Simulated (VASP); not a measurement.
# A VASP study of MnS (Alabandite) (AM05 + U): structure first, properties next, part 6 of 10

Aim: relax MnS (Alabandite), then compute properties on the relaxed cell. The start is a cell from a database of measured crystal structures.

VASP 6.6.1, plane waves and PAW; the level of theory is named at each step.

Still holding for the runs below: The magnetic order is the lowest of the few collinear ones that converged above; longer or canted patterns were not tried. The cell is doubled for it, so bands and modes from the zone boundary of the chemical cell fold onto Γ and the labels are those of the larger cell.

So far, gap on the k-mesh (eV): step 2 (magnetic order: ferromagnetic) 1.01; step 3 (magnetic order: antiferromagnetic, q = (0, 0, 1/2)) 2.51; step 4 (magnetic order: antiferromagnetic, q = (1/2, 1/2, 0)) 1.60. The relaxed cell has a = 3.687, c = 8.995 Å (conventional setting).

### 8. Band structure (AM05 + U)

Level of this step: AM05, DFT+U (Mn d 5 eV), spin-polarised from an antiferromagnetic start; plane waves and PAW (Mn_pv, S) (VASP).

Levels along the symmetry lines show where the bands peak and cross; KPOINTS_OPT computes them in the converged potential.

File INCAR:

```
SYSTEM = MnS
PREC = Accurate
ENCUT = 400
EDIFF = 1E-06
NELM = 100
ISMEAR = 0
SIGMA = 0.05
LREAL = .FALSE.
ALGO = Normal
GGA = AM
NBANDS = 35
ISPIN = 2
MAGMOM = 4.547 -4.547 0 0
LDAU = .TRUE.
LDAUTYPE = 2
LDAUL = 2 -1
LDAUU = 5 0
LDAUJ = 0 0
LDAUPRINT = 1
LASPH = .TRUE.
LMAXMIX = 4
LORBIT = 11
LWAVE = .FALSE.
LCHARG = .FALSE.
KPAR = 4
```

File POSCAR:

```
MnS
1.0
    0.0000000000      2.6069412268      2.6069412268
    2.6069412268      0.0000000000      2.6069412268
    5.2002413406      5.2002413406      0.0136411129
Mn S
2 2
Direct
    0.0000000000      0.0000000000      0.0000000000
    0.0000000000      0.0000000000      0.5000000000
    0.5000000000      0.5000000000      0.2500000000
    0.5000000000      0.5000000000      0.7500000000
```

File KPOINTS:

```
Automatic mesh
0
Gamma
6 6 6
0 0 0
```

File KPOINTS_OPT:

```
Line mode
16
Line-mode
Reciprocal
  0.00000000   0.00000000   0.00000000 GAMMA
  0.00000000   0.50000000   0.50000000 L

  0.00000000   0.50000000   0.50000000 L
 -0.37532897   0.31233551   0.12467103 B1

 -0.31233551   0.31233551   0.50000000 B
  0.00000000   0.00000000   0.50000000 Z

  0.00000000   0.00000000   0.50000000 Z
  0.00000000   0.00000000   0.00000000 GAMMA

  0.00000000   0.00000000   0.00000000 GAMMA
 -0.34383224   0.34383224   0.00000000 X

 -0.34383224   0.31233551   0.31233551 Q
 -0.50000000   0.00000000   0.00000000 F

 -0.50000000   0.00000000   0.00000000 F
 -0.46850327   0.00000000   0.18766449 P1

 -0.46850327   0.00000000   0.18766449 P1
  0.00000000   0.00000000   0.50000000 Z

  0.00000000   0.50000000   0.50000000 L
  0.00000000   0.46850327   0.81233551 P
```

PAW data sets: Mn_pv and S (PBE family, release 64).

Launch:

```sh
> mpirun -np 4 vasp_std
```

The log of the run:

```text
[... set-up lines as in an earlier step ...]
 entering main loop
       N       E                     dE             d eps       ncg     rms          rms(c)
DAV:   1     0.348443703024E+03    0.34844E+03   -0.17357E+04  4720   0.974E+02
DAV:   2    -0.478583907947E+00   -0.34892E+03   -0.33014E+03  4653   0.312E+02
DAV:   3    -0.241045428080E+02   -0.23626E+02   -0.23241E+02  5380   0.908E+01
DAV:   4    -0.245366368302E+02   -0.43209E+00   -0.43107E+00  4966   0.125E+01
DAV:   5    -0.245437373409E+02   -0.71005E-02   -0.70994E-02  5227   0.172E+00    0.151E+01
DAV:   6    -0.249625486344E+02   -0.41881E+00   -0.80293E+00  4837   0.339E+01    0.165E+01
DAV:   7    -0.259420132912E+02   -0.97946E+00   -0.21550E+00  4811   0.902E+00    0.941E+00
DAV:   8    -0.259249488827E+02    0.17064E-01   -0.17206E-01  5200   0.283E+00    0.548E+00
DAV:   9    -0.259418113551E+02   -0.16862E-01   -0.26577E-02  5072   0.151E+00    0.535E-01
DAV:  10    -0.259422389775E+02   -0.42762E-03   -0.96248E-03  5385   0.874E-01    0.319E-01
DAV:  11    -0.259426386086E+02   -0.39963E-03   -0.75944E-04  4861   0.203E-01    0.205E-01
DAV:  12    -0.259427390748E+02   -0.10047E-03   -0.19410E-04  4977   0.103E-01    0.838E-02
DAV:  13    -0.259428210960E+02   -0.82021E-04   -0.23674E-05  5095   0.581E-02    0.270E-02
DAV:  14    -0.259428210800E+02    0.15981E-07   -0.56513E-06  4908   0.124E-02
   1 F= -.25942821E+02 E0= -.25942821E+02  d E =-.391876E-16  mag=     0.0000
 Start KPOINTS_OPT (optional k-point list driver)
k-point batch [1-32\144]
       N       E                     dE             ncg
DAV:   1    -0.353001519927E+04   -0.31620E+05     4792
DAV:   2    -0.144992944262E+05   -0.10969E+05     4684
DAV:   3    -0.152197802032E+05   -0.72049E+03     5338
DAV:   4    -0.152320211012E+05   -0.12241E+02     4929
DAV:   5    -0.152322328694E+05   -0.21177E+00     5204
DAV:   6    -0.152322397838E+05   -0.69143E-02     5000
DAV:   7    -0.152322400847E+05   -0.30090E-03     5252
DAV:   8    -0.152322400998E+05   -0.15117E-04     4567
DAV:   9    -0.152322401005E+05   -0.76584E-06     2885
[...]
k-point batch [129-144\144]
       N       E                     dE             ncg
DAV:   1     0.867357446134E+04   -0.19626E+05     2416
DAV:   2     0.316907786229E+04   -0.55045E+04     2364
DAV:   3     0.281183688323E+04   -0.35724E+03     2691
DAV:   4     0.280596722560E+04   -0.58697E+01     2512
DAV:   5     0.280586386338E+04   -0.10336E+00     2678
DAV:   6     0.280586056021E+04   -0.33032E-02     2529
DAV:   7     0.280586042032E+04   -0.13989E-03     2676
DAV:   8     0.280586041346E+04   -0.68542E-05     2348
DAV:   9     0.280586041312E+04   -0.34182E-06     1606
```

Run time: 2.1 min. Hardware: 4 MPI ranks of AMD EPYC 7R43, shared host; peak memory 1 GiB.

From OUTCAR (step 8):

```text
   k-points           NKPTS =     32   k-points in BZ     NKDIM =     32   number of bands    NBANDS=     35

   NELECT =      38.0000    total number of electrons

atom =   1  type =  1  l = 2

 onsite density matrix

spin component  1

spin component  2

  0.0148 -0.0000  0.0008 -0.0000 -0.0000
 -0.0000  0.0148  0.0004  0.0000 -0.0007
  0.0008  0.0004  0.0801  0.0004  0.0000
 -0.0000  0.0000  0.0004  0.0148  0.0007
 -0.0000 -0.0007  0.0000  0.0007  0.0801

 occupancies and eigenvectors

  o =  0.0148  v =  0.0000  0.0000  0.0000  0.0000  0.0000 -0.8164 -0.4078  0.0153 -0.4086  0.0000      0.0000  0.0000  0.0000  0.0000  0.0000  0.0000  0.0000  0.0000  0.0000  0.0000
  o =  0.0148  v =  0.0000  0.0000  0.0000  0.0000  0.0000  0.0004  0.7072 -0.0000 -0.7068  0.0153      0.0000  0.0000  0.0000  0.0000  0.0000  0.0000  0.0000  0.0000  0.0000  0.0000
  o =  0.0148  v =  0.0000  0.0000  0.0000  0.0000  0.0000  0.5774 -0.5774  0.0000 -0.5774 -0.0000      0.0000  0.0000  0.0000  0.0000  0.0000  0.0000  0.0000  0.0000  0.0000  0.0000
  o =  0.0801  v =  0.0000  0.0000  0.0000  0.0000  0.0000  0.0000  0.0108  0.0000 -0.0108 -0.9999      0.0000  0.0000  0.0000  0.0000  0.0000  0.0000  0.0000  0.0000  0.0000  0.0000
  o =  0.0801  v =  0.0000  0.0000  0.0000  0.0000  0.0000 -0.0125 -0.0063 -0.9999 -0.0063 -0.0000      0.0000  0.0000  0.0000  0.0000  0.0000  0.0000  0.0000  0.0000  0.0000  0.0000
  o =  0.9352  v =  0.8156  0.4078  0.0458  0.4078 -0.0000  0.0000  0.0000  0.0000  0.0000  0.0000      0.0000  0.0000  0.0000  0.0000  0.0000  0.0000  0.0000  0.0000  0.0000  0.0000
  o =  0.9352  v = -0.0000  0.7064 -0.0000 -0.7064 -0.0458  0.0000  0.0000  0.0000  0.0000  0.0000      0.0000  0.0000  0.0000  0.0000  0.0000  0.0000  0.0000  0.0000  0.0000  0.0000
  o =  0.9355  v =  0.5774 -0.5774 -0.0000 -0.5774 -0.0000  0.0000  0.0000  0.0000  0.0000  0.0000      0.0000  0.0000  0.0000  0.0000  0.0000  0.0000  0.0000  0.0000  0.0000  0.0000
  o =  0.9567  v =  0.0000  0.0324  0.0000 -0.0324  0.9989  0.0000  0.0000  0.0000  0.0000  0.0000      0.0000  0.0000  0.0000  0.0000  0.0000  0.0000  0.0000  0.0000  0.0000  0.0000
  o =  0.9567  v = -0.0374 -0.0187  0.9989 -0.0187 -0.0000  0.0000  0.0000  0.0000  0.0000  0.0000      0.0000  0.0000  0.0000  0.0000  0.0000  0.0000  0.0000  0.0000  0.0000  0.0000

atom =   2  type =  1  l = 2

 onsite density matrix

spin component  1

spin component  2

 occupancies and eigenvectors

  o =  0.0148  v = -0.8164 -0.4079  0.0153 -0.4085  0.0000  0.0000  0.0000  0.0000  0.0000  0.0000      0.0000  0.0000  0.0000  0.0000  0.0000  0.0000  0.0000  0.0000  0.0000  0.0000
  o =  0.0148  v =  0.0004  0.7072 -0.0000 -0.7068  0.0153  0.0000  0.0000  0.0000  0.0000  0.0000      0.0000  0.0000  0.0000  0.0000  0.0000  0.0000  0.0000  0.0000  0.0000  0.0000
  o =  0.0148  v =  0.5774 -0.5774  0.0000 -0.5774 -0.0000  0.0000  0.0000  0.0000  0.0000  0.0000      0.0000  0.0000  0.0000  0.0000  0.0000  0.0000  0.0000  0.0000  0.0000  0.0000
  o =  0.0801  v =  0.0000  0.0108  0.0000 -0.0108 -0.9999  0.0000  0.0000  0.0000  0.0000  0.0000      0.0000  0.0000  0.0000  0.0000  0.0000  0.0000  0.0000  0.0000  0.0000  0.0000
  o =  0.0801  v = -0.0125 -0.0063 -0.9999 -0.0063 -0.0000  0.0000  0.0000  0.0000  0.0000  0.0000      0.0000  0.0000  0.0000  0.0000  0.0000  0.0000  0.0000  0.0000  0.0000  0.0000
  o =  0.9352  v =  0.0000  0.0000  0.0000  0.0000  0.0000  0.8156  0.4078  0.0458  0.4078 -0.0000      0.0000  0.0000  0.0000  0.0000  0.0000  0.0000  0.0000  0.0000  0.0000  0.0000
  o =  0.9352  v =  0.0000  0.0000  0.0000  0.0000  0.0000 -0.0000  0.7064 -0.0000 -0.7064 -0.0458      0.0000  0.0000  0.0000  0.0000  0.0000  0.0000  0.0000  0.0000  0.0000  0.0000
  o =  0.9355  v =  0.0000  0.0000  0.0000  0.0000  0.0000  0.5774 -0.5774 -0.0000 -0.5774 -0.0000      0.0000  0.0000  0.0000  0.0000  0.0000  0.0000  0.0000  0.0000  0.0000  0.0000
  o =  0.9567  v =  0.0000  0.0000  0.0000  0.0000  0.0000  0.0000  0.0324  0.0000 -0.0324  0.9989      0.0000  0.0000  0.0000  0.0000  0.0000  0.0000  0.0000  0.0000  0.0000  0.0000
  o =  0.9567  v =  0.0000  0.0000  0.0000  0.0000  0.0000 -0.0374 -0.0187  0.9989 -0.0187 -0.0000      0.0000  0.0000  0.0000  0.0000  0.0000  0.0000  0.0000  0.0000  0.0000  0.0000

 E-fermi :   6.0049

 spin component 1
 k-point     1 :       0.0000    0.0000    0.0000
  band No.  band energies     occupation
    ...
     15       4.8982      1.00000
     16       4.8982      1.00000
     17       5.0555      1.00000
     18       5.0555      1.00000
     19       5.0927      1.00000
     20       8.8461      0.00000
     21       9.3452      0.00000
     22       9.3452      0.00000
     23       9.3972      0.00000
     24       9.6406      0.00000
    ...

 k-point     2 :       0.1667    0.0000    0.0000
  band No.  band energies     occupation
    ...
     15       3.5444      1.00000
     16       3.8526      1.00000
     17       4.2855      1.00000
     18       5.3450      1.00000
     19       5.3519      1.00000
     20       8.9636      0.00000
     21       9.3183      0.00000
     22       9.6332      0.00000
     23       9.8696      0.00000
     24       9.9343      0.00000
    ...

  Total        0.0179520      0.0179520      0.0179520     -0.0243463      0.0243463      0.0243463
  in kB        0.4074535      0.4074535      0.4074535     -0.5525826      0.5525826      0.5525826
  external PRESSURE =       0.4074535 kB  Pullay stress =       0.0000000 kB

 POSITION                                       TOTAL-FORCE (eV/Angst)
 -----------------------------------------------------------------------------------
      0.00000      0.00000      0.00000        -0.000000     -0.000000     -0.000000
      2.60012      2.60012      0.00682         0.000000     -0.000000     -0.000000
      2.60353      2.60353      2.61035        -0.000000      0.000000      0.000000
      5.20365      5.20365      2.61717         0.000000      0.000000      0.000000
 -----------------------------------------------------------------------------------
    total drift:                                0.000000      0.000000     -0.000000

  FREE ENERGIE OF THE ION-ELECTRON SYSTEM (eV)
  ---------------------------------------------------
  free  energy   TOTEN  =       -25.9428210800 eV

  energy  without entropy=      -25.9428210800  energy(sigma->0) =      -25.94282108

[... 11 parts as in an earlier step ...]

[... 8 further parts left out ...]
```

Within 0.02 Å the cell has space group Fm-3m; at a tight tolerance the distortion that goes with the magnetic order makes it R-3m.

This step gave:

* SCF cycles: 14
* bands: 35
* Fermi energy: 6.005 eV
* pressure: 0.04075 GPa
* least gap on mesh and path: 2.314 eV
* least direct gap on mesh and path: 2.846 eV
* least direct gap at k: -0.5, 0, 0

Both spin channels agree. The electronic bands at the labelled points (eV, zero at the valence-band top; v1 is the highest filled band, c1 the lowest empty one):

| point | v4 | v3 | v2 | v1 | c1 | c2 | c3 | c4 |
| --- | --- | --- | --- | --- | --- | --- | --- | --- |
| Γ | -0.84 | -0.68 | -0.68 | -0.64 | 3.11 | 3.61 | 3.61 | 3.66 |
| 0.47 of the way | -2.32 | -1.46 | -0.74 | -0.68 | 3.13 | 3.51 | 4.09 | 4.25 |
| L | -3.10 | -2.18 | -1.43 | -0.83 | 2.68 | 4.07 | 4.14 | 4.31 |
| 0.53 of the way | -3.12 | -2.70 | -1.55 | -1.23 | 3.32 | 3.57 | 4.14 | 4.37 |
| B1 | -2.97 | -2.93 | -1.39 | -1.06 | 3.17 | 3.60 | 4.14 | 4.30 |
| jump to B | -2.97 | -2.93 | -1.39 | -1.06 | 3.17 | 3.60 | 4.14 | 4.30 |
| 0.53 of the way | -2.13 | -1.77 | -1.37 | -0.68 | 3.30 | 3.46 | 3.96 | 4.22 |
| Z | -1.45 | -1.45 | 0.00 | 0.00 | 3.08 | 3.50 | 3.50 | 4.31 |
| 0.47 of the way | -1.28 | -1.28 | -0.20 | -0.20 | 3.23 | 3.56 | 3.56 | 4.12 |
| Γ | -0.84 | -0.68 | -0.68 | -0.64 | 3.11 | 3.61 | 3.61 | 3.66 |
| 0.47 of the way | -2.87 | -1.54 | -1.51 | -0.33 | 3.24 | 3.67 | 3.79 | 4.26 |
| X | -3.27 | -2.76 | -1.44 | -1.09 | 3.12 | 3.74 | 4.12 | 4.26 |
| jump to Q | -3.27 | -2.76 | -1.44 | -1.09 | 3.12 | 3.74 | 4.12 | 4.26 |
| 0.47 of the way | -2.91 | -2.31 | -1.12 | -0.78 | 2.62 | 3.55 | 3.99 | 4.29 |
| F | -2.31 | -2.27 | -0.73 | -0.53 | 2.31 | 2.55 | 3.95 | 4.46 |
| 0.53 of the way | -2.29 | -2.29 | -0.74 | -0.63 | 2.41 | 2.57 | 4.03 | 4.45 |
| P1 | -2.34 | -2.26 | -0.85 | -0.77 | 2.59 | 2.66 | 4.19 | 4.44 |
| 0.47 of the way | -2.18 | -1.70 | -1.29 | -0.63 | 2.98 | 3.44 | 4.13 | 4.19 |
| Z | -1.45 | -1.45 | 0.00 | 0.00 | 3.08 | 3.50 | 3.50 | 4.31 |
| jump to L | -3.10 | -2.18 | -1.43 | -0.83 | 2.68 | 4.07 | 4.14 | 4.31 |
| 0.47 of the way | -2.80 | -2.21 | -1.27 | -0.81 | 2.65 | 3.54 | 4.25 | 4.43 |
| P | -2.34 | -2.26 | -0.85 | -0.77 | 2.59 | 2.66 | 4.19 | 4.44 |

Of the projections kept (Mn, S), the largest for each band there; the rest of the weight can lie on other orbitals:

| point | v4 | v3 | v2 | v1 | c1 | c2 | c3 | c4 |
| --- | --- | --- | --- | --- | --- | --- | --- | --- |
| Γ | S 0.57 | S 0.95 | S 0.95 | S 0.95 | S 0.54 | Mn 1.00 | Mn 1.00 | Mn 0.98 |
| L | S 0.77 | S 0.81 | Mn 0.54 | S 0.65 | Mn 0.94 | Mn 0.79 | Mn 0.99 | Mn 0.99 |
| B1 | Mn 0.54 | Mn 0.54 | S 0.56 | S 0.58 | Mn 0.98 | Mn 0.97 | Mn 0.93 | Mn 0.96 |
| B | Mn 0.54 | Mn 0.54 | S 0.56 | S 0.58 | Mn 0.98 | Mn 0.97 | Mn 0.93 | Mn 0.96 |
| Z | S 0.80 | S 0.80 | S 0.74 | S 0.74 | Mn 0.89 | Mn 1.00 | Mn 1.00 | Mn 0.89 |
| Γ | S 0.57 | S 0.95 | S 0.95 | S 0.95 | S 0.54 | Mn 1.00 | Mn 1.00 | Mn 0.98 |

The path finds the gap of the mesh within 0.02 eV, so the mesh comes close to both band edges.

(Continued in part 7 of 10.)

[Lines on the potential files, build, host, timing and source positions are cut from VASP's logs without a mark.]

[Logs are printed without paths, hosts, clocks, repeated set-up lines and the standing remarks that a program may print on its own settings, such as how far it seeks lower states.]

[Hosts, paths, dates, database ids (printed as entryN), source tags and the programs' standing remarks are cut or masked in the printed files.]

[A measured line is paired with the nearest computed mode of its activity, which favours agreement.]

[In band tables of VASP the shares of atoms and orbitals are scaled to a sum of 1 inside the atoms' spheres.]
